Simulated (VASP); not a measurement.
# 1T-PbI2 monolayer and its bilayer, part 5 of 5

Aim: relax 1T-PbI2 monolayer, place its levels against the vacuum, then find how two sheets stack and bind.

VASP 6.6.1, plane waves and PAW; the level of theory is named at each step.

So far. Step 12 (A rigid stacking): Energy at zero smearing: -18.75317 eV. Step 13 (Relaxing the bilayer): The run ended after 11 ionic steps, 0.002 eV below its first step, once the forces on the free atoms met EDIFFG = -0.015.

## 14. Levels and bands of the bilayer

Level of this step: PBE with D3(BJ); plane waves and PAW (Pb, I) (VASP).

The same static run as for one sheet shows what the neighbour does to the levels.

File INCAR:

```
SYSTEM = PbI2
PREC = Normal
ENCUT = 350
EDIFF = 1E-06
NELM = 120
ISMEAR = 0
SIGMA = 0.03
LREAL = .FALSE.
ALGO = Fast
GGA = PE
IVDW = 12
NBANDS = 24
LORBIT = 11
LWAVE = .FALSE.
LCHARG = .FALSE.
KPAR = 4
IDIPOL = 3
LDIPOL = .TRUE.
DIPOL = 0.5 0.5 0.5
LVHAR = .TRUE.
LVACPOTAV = .TRUE.
NEDOS = 1500
```

File POSCAR:

```
PbI2
1.0
    4.5353167544      0.0000000000      0.0000000000
   -2.2676583772      3.9276995235      0.0000000000
    0.0000000000      0.0000000000     27.7197332200
Pb I
2 4
Direct
    0.0000000000      0.0000000000      0.3745937646
    0.0000000000      0.0000000000      0.6254062354
    0.3333333300      0.6666666700      0.3060428542
    0.6666666700      0.3333333300      0.4428992148
    0.3333333300      0.6666666700      0.5571007852
    0.6666666700      0.3333333300      0.6939571458
```

File KPOINTS:

```
Automatic mesh
0
Gamma
9 9 1
0 0 0
```

File KPOINTS_OPT:

```
Line mode
14
Line-mode
Reciprocal
  0.00000000   0.00000000   0.00000000 GAMMA
  0.50000000   0.00000000   0.00000000 M

  0.50000000   0.00000000   0.00000000 M
  0.33333333   0.33333333   0.00000000 K

  0.33333333   0.33333333   0.00000000 K
  0.00000000   0.00000000   0.00000000 GAMMA
```

The projector-augmented-wave data sets are Pb and I (PBE family, release 64).

Started as:

```sh
mpirun -np 4 vasp_std
```

Log:

```text
[... set-up lines as in an earlier step ...]
 entering main loop
       N       E                     dE             d eps       ncg     rms          rms(c)
DAV:   1     0.224574504850E+03    0.22457E+03   -0.91578E+03   576   0.788E+02
DAV:   2     0.130898125605E+02   -0.21148E+03   -0.20715E+03   880   0.156E+02
DAV:   3    -0.165293102890E+02   -0.29619E+02   -0.29474E+02   744   0.657E+01
DAV:   4    -0.175439520668E+02   -0.10146E+01   -0.10128E+01   768   0.152E+01
DAV:   5    -0.175588468847E+02   -0.14895E-01   -0.14894E-01   752   0.230E+00    0.116E+01
RMM:   6    -0.171920397256E+02    0.36681E+00   -0.46801E-01   576   0.233E+00    0.745E+00
RMM:   7    -0.172214462065E+02   -0.29406E-01   -0.54943E-01   646   0.254E+00    0.161E+00
RMM:   8    -0.171858660464E+02    0.35580E-01   -0.97568E-02   578   0.123E+00    0.470E-01
RMM:   9    -0.171853081067E+02    0.55794E-03   -0.36506E-03   621   0.355E-01    0.337E-01
RMM:  10    -0.171853660597E+02   -0.57953E-04   -0.97488E-04   683   0.161E-01    0.475E-02
RMM:  11    -0.171853784669E+02   -0.12407E-04   -0.12753E-04   712   0.674E-02    0.539E-02
RMM:  12    -0.171854309614E+02   -0.52494E-04   -0.67116E-05   663   0.414E-02    0.526E-02
RMM:  13    -0.171854156909E+02    0.15271E-04   -0.31692E-05   629   0.254E-02    0.135E-02
RMM:  14    -0.171854172318E+02   -0.15410E-05   -0.52697E-06   606   0.130E-02    0.153E-02
RMM:  15    -0.171854191339E+02   -0.19021E-05   -0.84363E-07   379   0.593E-03    0.109E-02
RMM:  16    -0.171854300794E+02   -0.10945E-04   -0.45972E-06   575   0.792E-03    0.243E-02
RMM:  17    -0.171854528031E+02   -0.22724E-04   -0.72404E-06   641   0.955E-03    0.553E-02
RMM:  18    -0.171854453087E+02    0.74944E-05   -0.33026E-06   438   0.665E-03    0.288E-02
RMM:  19    -0.171854451194E+02    0.18928E-06   -0.21259E-06   305   0.537E-03
 [... a notice as in an earlier step ...]

   1 F= -.18758308E+02 E0= -.18758308E+02  d E =-.134852E-11
 Start KPOINTS_OPT (optional k-point list driver)
k-point batch [1-12\42]
       N       E                     dE             ncg
DAV:   1     0.289145091762E+03   -0.32161E+04      576
DAV:   2    -0.228845838595E+04   -0.25776E+04      920
DAV:   3    -0.264654948498E+04   -0.35809E+03      744
DAV:   4    -0.265835708270E+04   -0.11808E+02      768
DAV:   5    -0.265853112885E+04   -0.17405E+00      760
DAV:   6    -0.265853618674E+04   -0.50579E-02      784
DAV:   7    -0.265853637332E+04   -0.18658E-03      768
DAV:   8    -0.265853638337E+04   -0.10050E-04      616
DAV:   9    -0.265853638392E+04   -0.54831E-06      480
[...]
k-point batch [37-42\42]
       N       E                     dE             ncg
DAV:   1     0.378892965290E+04   -0.39295E+03      288
DAV:   2     0.251091486303E+04   -0.12780E+04      440
DAV:   3     0.233617213661E+04   -0.17474E+03      384
DAV:   4     0.233057446627E+04   -0.55977E+01      368
DAV:   5     0.233049409039E+04   -0.80376E-01      360
DAV:   6     0.233049124172E+04   -0.28487E-02      384
DAV:   7     0.233049116539E+04   -0.76333E-04      360
DAV:   8     0.233049116154E+04   -0.38438E-05      280
DAV:   9     0.233049116128E+04   -0.26269E-06      208
```

Wall time 36 s (4 MPI ranks of Intel Xeon 6975P-C (Granite Rapids), shared host); peak memory 1.4 GiB; 2.1 min of CPU time.

From OUTCAR (step 14):

```text
   NELECT =      36.0000    total number of electrons

 E-fermi :  -1.9233

 k-point     1 :       0.0000    0.0000    0.0000
  band No.  band energies     occupation
    ...
     14      -2.7420      2.00000
     15      -2.7166      2.00000
     16      -2.6589      2.00000
     17      -2.6589      2.00000
     18      -2.0713      2.00000
     19       0.3808      0.00000
     20       0.5279      0.00000
     21       1.2993      0.00000
     22       1.2993      0.00000
     23       1.4035      0.00000
    ...

 Edisp (eV)   -1.57286

  Total       0.15407     0.15407     0.14892     0.00000     0.00000     0.00000
  in kB       0.49992     0.49992     0.48321     0.00000     0.00000     0.00000
  external pressure =        0.49 kB  Pullay stress =        0.00 kB

 POSITION                                       TOTAL-FORCE (eV/Angst)
 -----------------------------------------------------------------------------------
      0.00000      0.00000     10.38364        -0.000000      0.000000     -0.006070
      0.00000      0.00000     17.33609        -0.000000     -0.000000      0.006070
     -0.00000      2.61847      8.48343         0.000000     -0.000000     -0.013291
      2.26766      1.30923     12.27705         0.000000     -0.000000     -0.001515
     -0.00000      2.61847     15.44269        -0.000000      0.000000      0.001515
      2.26766      1.30923     19.23631        -0.000000      0.000000      0.013291
 -----------------------------------------------------------------------------------
    total drift:                               -0.000000     -0.000000      0.000000

  FREE ENERGIE OF THE ION-ELECTRON SYSTEM (eV)
  ---------------------------------------------------
  free  energy   TOTEN  =       -18.7583075240 eV

  energy  without entropy=      -18.7583075240  energy(sigma->0) =      -18.75830752

 vacuum level on the upper side and lower side of the slab         4.175         4.175

[... 8 parts as in an earlier step ...]

[... 10 further parts left out ...]
```

Numbers from this step:

```
electronic cycles                                 : 19
Fermi energy                                      : -1.923 eV
least gap on mesh and path                        : 2.430 eV
least direct gap on mesh and path                 : 2.452 eV
vacuum levels                                     : 4.175, 4.175 eV
ionisation potentials of the upper and lower face : 6.224, 6.224 eV
electron affinities of the upper and lower face   : 3.794, 3.794 eV
```

Electronic bands along the path, in eV, zero at the valence-band top; v1 is the highest filled band, c1 the lowest empty one:

| point | v4 | v3 | v2 | v1 | c1 | c2 | c3 | c4 |
| --- | --- | --- | --- | --- | --- | --- | --- | --- |
| Γ | -0.67 | -0.61 | -0.61 | -0.02 | 2.43 | 2.58 | 3.35 | 3.35 |
| 0.46 of the way | -0.72 | -0.60 | -0.34 | -0.06 | 2.92 | 3.22 | 3.68 | 3.74 |
| M | -0.91 | -0.77 | -0.71 | -0.45 | 3.06 | 3.26 | 3.84 | 3.87 |
| 0.46 of the way | -1.00 | -0.83 | -0.38 | -0.35 | 3.44 | 3.51 | 3.85 | 3.86 |
| K | -0.85 | -0.85 | -0.49 | -0.14 | 3.55 | 3.55 | 4.04 | 4.04 |
| 0.46 of the way | -0.90 | -0.65 | -0.19 | -0.13 | 3.37 | 3.53 | 3.55 | 3.75 |
| Γ | -0.67 | -0.61 | -0.61 | -0.02 | 2.43 | 2.58 | 3.35 | 3.35 |

Of the projections kept (Pb, I), the largest for each band there; the rest of the weight can lie on other orbitals:

| point | v4 | v3 | v2 | v1 | c1 | c2 | c3 | c4 |
| --- | --- | --- | --- | --- | --- | --- | --- | --- |
| Γ | I 0.77 | I 0.96 | I 0.96 | I 0.78 | Pb 0.80 | Pb 0.76 | Pb 0.85 | Pb 0.85 |
| M | I 0.96 | I 0.81 | I 0.96 | I 0.82 | Pb 0.69 | Pb 0.57 | Pb 0.73 | Pb 0.72 |
| K | I 0.95 | I 0.95 | I 0.79 | I 0.80 | Pb 0.65 | Pb 0.65 | Pb 0.59 | Pb 0.59 |
| Γ | I 0.77 | I 0.96 | I 0.96 | I 0.78 | Pb 0.80 | Pb 0.76 | Pb 0.85 | Pb 0.85 |

The planar average of the electrostatic potential oscillates, so the rows of the table below give means over windows of 1 Å about each position, cut where the curve ends. Its maxima inside the range that stand out by 2 % of the span (Å: eV): 9.4: -0.816, 11.3: -0.924, 13.9: 5.23, 16.5: -0.924, 18.3: -0.816. Its minima: 8.6: -8.56, 10.4: -4.04, 12.2: -8.64, 15.5: -8.64, 17.3: -4.04, 19.2: -8.56.

Zero at the Fermi level. The planar average of the electrostatic potential by height; means over each step:

height (Å), planar average of the electrostatic potential (eV) and a bar from the least value:
```
        0       6.10 ##############################
        1       6.10 ##############################
        2       6.10 ##############################
        3       6.10 ##############################
        4       6.10 ##############################
        5       6.10 ##############################
        6       6.06 ##############################
        7       5.31 ############################
        8      -3.36 ########
        9      -4.66 ####
       10      -2.89 #########
       11      -2.27 ##########
       12      -6.40 
       13      -0.48 ##############
       14       4.78 ###########################
       15      -3.93 ######
       16      -4.43 #####
       17      -3.05 ########
       18      -2.12 ###########
       19      -6.56 
       20       0.11 ################
       21       5.75 #############################
       22       6.08 ##############################
       23       6.10 ##############################
       24       6.10 ##############################
       25       6.10 ##############################
       26       6.10 ##############################
       27       6.10 ##############################
```

Density of states in the PAW spheres, an atom over height of the layer and energy from the Fermi level.

Values in states/eV, 22 rows by 6 columns, each cell a mean:
```
0.00 0.00 0.00 0.00 0.00 0.00
0.12 0.07 0.18 0.18 0.07 0.12
0.85 0.42 0.93 0.93 0.42 0.85
1.31 0.23 1.39 1.39 0.23 1.31
1.55 0.28 1.26 1.26 0.28 1.55
1.08 0.36 0.76 0.76 0.36 1.08
0.83 0.54 0.81 0.81 0.54 0.83
0.62 0.52 0.82 0.82 0.52 0.62
0.45 0.44 0.57 0.57 0.44 0.45
0.20 0.23 0.30 0.30 0.23 0.20
0.02 0.03 0.03 0.03 0.03 0.02
0.00 0.00 0.00 0.00 0.00 0.00
0.00 0.00 0.00 0.00 0.00 0.00
0.00 0.00 0.00 0.00 0.00 0.00
0.00 0.00 0.00 0.00 0.00 0.00
0.00 0.00 0.00 0.00 0.00 0.00
0.00 0.00 0.00 0.00 0.00 0.00
0.00 0.00 0.00 0.00 0.00 0.00
0.01 0.06 0.01 0.01 0.06 0.01
0.14 1.39 0.14 0.14 1.39 0.14
0.11 2.33 0.11 0.11 2.33 0.11
0.00 0.00 0.00 0.00 0.00 0.00
```
Columns: height of the layer (Å) from 8.5 to 19.2 (not evenly spaced); rows upwards: energy from the Fermi level (eV) from -7.9 to 0.5.

The map of layer states is cut here 0.5 eV above the Fermi level, so it leaves out the states above that.

The vacuum level lies 6.22 eV above the highest filled level at the upper face; both faces agree, as the slab has next to no dipole.

The program found no field-free point at its default tolerance, but its printed level agrees with the flat part of the planar average.

## 15. Derived quantities

This step: monolayer and bilayer, PBE + D3(BJ); plane waves and PAW (VASP 6.6.1).

This step runs nothing: it gathers the runs above.

This step gave:

| Quantity | Value |
| --- | --- |
| polarisability per area of the slab or monolayer | 0.4540 Å |
| gap with spin orbit | 1.950 eV |
| binding energy | -12.11 meV/Å² |
| interlayer gap | 3.166 Å |
| bilayer gap | 2.430 eV |
| bilayer level below vacuum | 6.224 eV |
| lattice a | 4.535 Å |
| lattice b | 4.535 Å |
| thickness | 3.810 Å |
| monolayer gap | 2.584 eV |
| ionisation potential at the upper face | 6.313 eV |

VASP counts both for electrons: a positive EFIELD is a field along -c, and a positive dipole, in electrons times A, points along -c. Field, by row:

| EFIELD (eV/Å) | dipole along z of the monolayer (e Å) | energy change of the monolayer (eV) |
| --- | --- | --- |
| -0.1 | -0.05598 | -0.002791 |
| 0 | 0 | 0 |
| 0.1 | 0.05634 | -0.002818 |

Rigid sheets, 3.1 Å apart. Stackings, by row:

| stacking | energy above the lowest (meV/Å²) |
| --- | --- |
| same orientation, shift 0.00 0.00 | 0 |
| turned by 180 degrees, shift 0.33 0.67 | 0.1626 |
| same orientation, shift 0.67 0.33 | 0.5688 |
| same orientation, shift 0.33 0.67 | 30.6 |
| turned by 180 degrees, shift 0.00 0.00 | 31.12 |

The polarisability is the slope of the dipole against the field, as a volume for each unit of area.

## 16. Results

```json
{
 "lattice a": "4.54 Å",
 "monolayer gap": "2.58 eV",
 "gap with spin orbit": "1.95 eV",
 "binding energy": "-12.1 meV/Å²",
 "interlayer gap": "3.17 Å",
 "bilayer gap": "2.43 eV",
 "polarisability per area of the slab or monolayer": "0.454 Å"
}
```

The monolayer relaxes to a = 4.535 Å and has a gap of 2.58 eV (1.95 eV with spin-orbit coupling). The ionisation potential is 6.31 eV at both faces. Of 5 rigid stackings the lowest has the upper sheet in the same orientation and shifted by (0.00, 0.00) in cell vectors, and the highest lies 31.1 meV/Å² above it. Relaxed, the sheets lie 3.17 Å apart and bind by 12.1 meV/Å². The next stacking lies close, and only the lowest was relaxed, so the order could change. The second sheet narrows the gap, to 2.43 eV. All runs are without spin polarisation. The bilayer keeps the monolayer's lattice, and only high-symmetry stackings were tried. Levels against the vacuum, binding and the bilayer's gap are without spin-orbit coupling. In so heavy a sheet spin-orbit coupling can invert the bands, so a like gap need not mean like states.

[Lines on the potential files, build, host, timing and source positions are cut from VASP's logs without a mark.]

[Logs are printed without paths, hosts, clocks, repeated set-up lines and the standing remarks that a program may print on its own settings, such as how far it seeks lower states.]

[Hosts, paths, dates, database ids (printed as entryN), source tags and the programs' standing remarks are cut or masked in the printed files.]

[Runs that stopped without an error message from VASP are left out.]

[In band tables of VASP the shares of atoms and orbitals are scaled to a sum of 1 inside the atoms' spheres.]
